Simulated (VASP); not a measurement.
A free stack of n layers of HfS₂, relaxed with PBE-D3(BJ): the PBE-D3(BJ) gap on the k-mesh (VASP, PAW, no spin-orbit coupling; a mesh can miss an indirect minimum) against n. Fit it as a straight line in 1/n.

| n | gap (eV) |
|---|---|
| 1 | 1.18 |
| 2 | 1.15 |
| 3 | 1.12 |
| 4 | 1.11 |

Q: Fit the rows as the text says and predict the value at 5.

A: The slope is 0.09 eV and the intercept, the limit of this form for large n, 1.09 eV. The line misses the rows by up to 0.01 and gives 1.11 at 5. The run gave 1.13, +0.02 from the line. Its in-plane lattice constant came out at 3.619 Å, though, against 3.612 Å for four layers, an uneven step in the relaxation, so the rise in the gap from 4 to 5 layers shouldn't be read as an effect of thickness.

Runs of the series that failed, ran out of time, didn't relax or are held back are left out.

The cell is a sheet or thin cut with vacuum, built from HfS2 (1T layered).
